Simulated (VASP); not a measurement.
The system is NbSiO4.

```
CELL_PARAMETERS angstrom
0.00000 3.30176 3.30176
3.30176 0.00000 3.30176
3.30176 3.30176 0.00000
ATOMIC_POSITIONS crystal
Nb 0.25000 0.25000 0.25000
Si 0.00000 0.00000 0.00000
O 0.62475 0.62475 0.12574
O 0.62475 0.12574 0.62475
O 0.12574 0.62475 0.62475
O 0.62475 0.62475 0.62475
```

The cell was built by a generator and needn't be a form met in nature.

* Program: VASP 6.6.1
* Task: relaxation of cell and atoms
* Functional: PBE
* Potentials or basis: VASP PAW PBE potentials, release 64 (Nb_sv, Si, O)
* Cutoff: 520 eV
* k mesh: 4 × 4 × 4
* Occupations: gaussian, width 0.15 eV
* Spin: no spin polarisation

At the start: pressure -20.8 GPa; volume 12.00 Å³/atom.

**Question.** Where does the relaxation end?

**Answer.** Over 3 steps the energy falls by 152.2 meV/atom and the volume is 10.01 Å³/atom (-16.6 %); space group F-43m (No. 216, to 0.05 Å).

Step by step:
```csv
step,energy change (eV),largest force (eV/Å),pressure (GPa),volume (Å³)
1,0.0000,0.1259,-20.82,71.99
2,-0.8171,0.0787,10.18,56.94
3,-0.9130,0.0112,0.17,60.04
```

Final structure:
```yaml
crystal:
  lattice:
    - [0.00000, 3.10797, 3.10797]
    - [3.10797, 0.00000, 3.10797]
    - [3.10797, 3.10797, 0.00000]
  atoms:
    - { symbol: Nb, position: [0.25000, 0.25000, 0.25000] }
    - { symbol: Si, position: [0.00000, 0.00000, 0.00000] }
    - { symbol: O, position: [0.62435, 0.62435, 0.12695] }
    - { symbol: O, position: [0.62435, 0.12695, 0.62435] }
    - { symbol: O, position: [0.12695, 0.62435, 0.62435] }
    - { symbol: O, position: [0.62435, 0.62435, 0.62435] }
```

Caveat: the k mesh is coarse (spacing up to 0.41 Å⁻¹), so the values aren't converged; the volume moved by over 15 % at a fixed basis, so the end points are rough; an odd number of electrons without spin polarisation forces a metal; a magnetic or distorted state may lie lower; the relaxation stopped at a loose force limit of 0.08 eV/Å, so its end isn't a converged minimum.

The PBE cell relaxation behind this (6 atoms in its input) needed 25 s of wall time on one MPI rank of Intel Xeon 6975P-C (Granite Rapids). The command was `mpirun -np 1 vasp_std > vasp.out`. The host was shared, so the time is rough.
